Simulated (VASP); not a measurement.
Computed with rev-vdW-DF2, VASP's PBE PAW potentials (set 64) (plane waves; VASP).

VASP input:

**INCAR**
```
SYSTEM = Yb
PREC = Accurate
ENCUT = 520
EDIFF = 1E-6
NELM = 100
ALGO = Normal
LREAL = .FALSE.
LASPH = .TRUE.
ISMEAR = 0
SIGMA = 0.05
GGA = MK
PARAM1 = 0.1234568
PARAM2 = 0.7114
ZAB_VDW = -1.8867
LUSE_VDW = .TRUE.
AGGAC = 0.0
LMAXMIX = 6
LWAVE = .FALSE.
LCHARG = .FALSE.
IBRION = 2
ISIF = 3
NSW = 60
EDIFFG = -0.01
```

**KPOINTS**
```
kpoints
0
Gamma
 8 8 8
0 0 0
```

File POSCAR:
```
Yb
1.0
  0.0000000000   2.6547422713   2.6547422713
  2.6547422713   0.0000000000   2.6547422713
  2.6547422713   2.6547422713   0.0000000000
Yb
1
Direct
  0.0000000000   0.0000000000   0.0000000000
```

POTCAR, in this order: Yb_2 (PBE.64 set). Program: vasp_std.

Output of the run:

**OSZICAR**
```
       N       E                     dE             d eps       ncg     rms          rms(c)
DAV:   1     0.538076548905E+01    0.53808E+01   -0.43368E+03   472   0.864E+02
DAV:   2     0.734585517047E+00   -0.46462E+01   -0.45946E+01   552   0.517E+01
DAV:   3     0.700534990188E+00   -0.34051E-01   -0.34050E-01   648   0.502E+00
DAV:   4     0.700477121621E+00   -0.57869E-04   -0.57869E-04   632   0.177E-01
DAV:   5     0.700477080581E+00   -0.41040E-07   -0.41190E-07   648   0.543E-03    0.802E+00
DAV:   6     0.690440232905E+00   -0.10037E-01   -0.10930E-03   600   0.267E-01    0.481E+00
DAV:   7     0.684789754039E+00   -0.56505E-02   -0.24999E-03   552   0.435E-01    0.541E-02
DAV:   8     0.684749449039E+00   -0.40305E-04   -0.57960E-05   512   0.689E-02    0.130E-02
DAV:   9     0.684743574436E+00   -0.58746E-05   -0.83339E-06   592   0.252E-02    0.326E-03
DAV:  10     0.684744018698E+00    0.44426E-06   -0.21296E-06   472   0.119E-02
   1 F= 0.68474402E+00 E0= 0.68481929E+00  d E =0.684744E+00
```

### OUTCAR
```
------------------------ aborting loop because EDIFF is reached ----------------------------------------
  FORCE on cell =-STRESS in cart. coord.  units (eV):
  Direction    XX          YY          ZZ          XY          YZ          ZX
  --------------------------------------------------------------------------------------
  Total       -0.0016284     -0.0016284     -0.0016284     -0.0000000     -0.0000000      0.0000000
  in kB       -0.0697235     -0.0697235     -0.0697235     -0.0000000     -0.0000000      0.0000000
  external PRESSURE =      -0.0697235 kB  Pullay stress =       0.0000000 kB
  volume of cell :       37.42
      direct lattice vectors                 reciprocal lattice vectors
     0.000000000  2.654742271  2.654742271    -0.188342200  0.188342200  0.188342200
     2.654742271  0.000000000  2.654742271     0.188342200 -0.188342200  0.188342200
     2.654742271  2.654742271  0.000000000     0.188342200  0.188342200 -0.188342200
 POSITION                                       TOTAL-FORCE (eV/Angst)
 -----------------------------------------------------------------------------------
      0.00000      0.00000      0.00000        -0.000000     -0.000000      0.000000
 -----------------------------------------------------------------------------------
    total drift:                               -0.000000      0.000000      0.000000
  FREE ENERGIE OF THE ION-ELECTRON SYSTEM (eV)
  ---------------------------------------------------
  free  energy   TOTEN  =         0.6847440187 eV

  energy  without entropy=        0.6848945597  energy(sigma->0) =        0.68481929

 reached required accuracy - stopping structural energy minimisation
```
(Selected blocks of OUTCAR.)

### OUTCAR
```
 val. band max:        1.5472725885   @ k =  -0.2500   0.5000   0.2500

 cond. band min:       1.6934846658   @ k =  -0.3750   0.2500   0.1250


 Fermi energy:         1.6103107495

 k-point     1 :       0.0000    0.0000    0.0000
  band No.  band energies     occupation
      1     -21.4342      2.00000
      2     -21.4342      2.00000
      3     -21.4342      2.00000
      4      -3.4998      2.00000
      5       4.6255      0.00000
      6       4.6255      0.00000
      7       4.6255      0.00000
      8       6.7458      0.00000

 k-point     2 :       0.1250    0.0000    0.0000
  band No.  band energies     occupation
      1     -21.4845      2.00000
      2     -21.4409      2.00000
      3     -21.4409      2.00000
      4      -3.1479      2.00000
      5       4.1227      0.00000
      6       4.7774      0.00000
      7       4.7774      0.00000
      8       6.5370      0.00000

 k-point     3 :       0.2500    0.0000    0.0000
  band No.  band energies     occupation
      1     -21.6033      2.00000
      2     -21.4568      2.00000
      3     -21.4568      2.00000
      4      -2.1834      2.00000
      5       3.1862      0.00000
      6       4.8330      0.00000
      7       4.8330      0.00000
      8       6.6500      0.00000

 k-point     4 :       0.3750    0.0000    0.0000
  band No.  band energies     occupation
      1     -21.7185      2.00000
      2     -21.4726      2.00000
      3     -21.4726      2.00000
      4      -0.9217      2.00000
      5       2.3465      0.00000
      6       4.5357      0.00000
      7       4.5357      0.00000
      8       7.6080      0.00000

 k-point     5 :       0.5000    0.0000    0.0000
  band No.  band energies     occupation
      1     -21.7653      2.00000
      2     -21.4792      2.00000
      3     -21.4792      2.00000
      4      -0.1763      2.00000
      5       1.8955      0.00000
      6       4.3853      0.00000
      7       4.3853      0.00000
...
```

The 4f electrons are frozen in the core of the potential, so the 4f levels are missing from the bands. The 4f shell of divalent Yb is full and carries no moment. The gap between the printed band edges comes from the coarse 8×8×8 mesh, which misses the points where the bands meet or overlap: fcc Yb is a (semi)metal, not a semiconductor.

The compound is Yb in the fcc structure. It was relaxed first, which changed the volume by -9 %. The start is the result of an earlier pass.
